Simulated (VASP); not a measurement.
# CdHBrO: constrained RPA: how the levels kept from screening move one pair's Coulomb integrals

CdHBrO, molecule in box, 4 atoms in the cell. PBE, constrained RPA for the effective Coulomb interaction; PAW potentials O_GW, Cd_GW, Br_GW, H_GW (PBE set).

Room added around the molecule (Å): 8; Target states: HOMO and LUMO; Empty bands asked for: 364; Cutoff of the response function (eV): 80.

## Input

INCAR.step1:
```
SYSTEM = CdHBrO
ENCUT = 420 ; PREC = Accurate
ISMEAR = -1 ; SIGMA = 0.02
LASPH = .True. ; EDIFF = 1E-7
GGA = PE ; ALGO = Normal
NELM = 150 ; LWAVE = .True.
LCHARG = .False.
```

INCAR.step2, as INCAR.step1 but for:
```
- NELM = 150
+ NELM = 40
+ NELMIN = 12
+ NBANDS = 377
+ LOPTICS = .True.
```

INCAR.step3:
```
SYSTEM = CdHBrO
ENCUT = 420 ; PREC = Accurate
ISMEAR = -1 ; SIGMA = 0.02
LASPH = .True. ; GGA = PE
ALGO = CRPA ; NBANDS = 380
ENCUTGW = 80 ; PRECFOCK = Fast
LOCALIZED_BASIS = BLOCH ; LWAVE = .False.
LCHARG = .False. ; NTARGET_STATES = 13 14
```

INCAR.step4, as INCAR.step3 but for:
```
+ NCRPA_BANDS = 13 14
```

INCAR.step5 to INCAR.step6 change the same tag again: NCRPA_BANDS = 12 13 14 15, 11 12 13 14 15 16.

KPOINTS:
```
k-points
0
Gamma
  1 1 1
```

POSCAR:
```
CdHBrO
1.0
   12.2200000000      0.0000000000      0.0000000000
    0.0000000000      9.8400000000      0.0000000000
    0.0000000000      0.0000000000     10.0700000000
O Cd Br H
1 1 1 1
Direct
    0.3975818300      0.5936788600      0.3971052600
    0.5179091600      0.5048069100      0.4929245200
    0.6725409100      0.4063211400      0.6028947400
    0.3274590900      0.5547662600      0.4171847100
```

Commands (each step's output is kept before the next begins):
```
cat potpaw_PBE.64/O_GW/POTCAR potpaw_PBE.64/Cd_GW/POTCAR potpaw_PBE.64/Br_GW/POTCAR potpaw_PBE.64/H_GW/POTCAR > POTCAR
cp INCAR.step1 INCAR
mpirun -np 4 vasp_std > vasp.out
cp INCAR.step2 INCAR
mpirun -np 4 vasp_std > vasp.out
cp INCAR.step3 INCAR
mpirun -np 4 vasp_std > vasp.out
rm WFULL*.tmp
cp INCAR.step4 INCAR
mpirun -np 4 vasp_std > vasp.out
rm WFULL*.tmp
cp INCAR.step5 INCAR
mpirun -np 4 vasp_std > vasp.out
rm WFULL*.tmp
cp INCAR.step6 INCAR
mpirun -np 4 vasp_std > vasp.out
```

## Result

- Smallest screened Coulomb mean in the table (eV): 6.33
- Largest (eV): 6.42

The same integrals with different levels kept from screening:

| Transitions left out of the screening | Number of target states | Screened Coulomb mean (eV) | Screened exchange between states (eV) | Bare exchange between states (eV) |
|---|---|---|---|---|
| nothing | 2 | 6.33 | 0.16 | 0.19 |
| HOMO and LUMO (bands 13 to 14) | 2 | 6.33 | 0.17 | 0.19 |
| HOMO-1 to LUMO+1 (bands 12 to 15) | 2 | 6.34 | 0.17 | 0.19 |
| HOMO-2 to LUMO+2 (bands 11 to 16) | 2 | 6.42 | 0.17 | 0.19 |

Target levels:

| Band | Energy (eV) | Occupation |
|---|---|---|
| 13 | -6.33 | 1.00 |
| 14 | -2.38 | 0.00 |

VASP 6.6.1 took 409 s on 4 cores (AMD EPYC 7R13 (Zen 3)), a shared host.
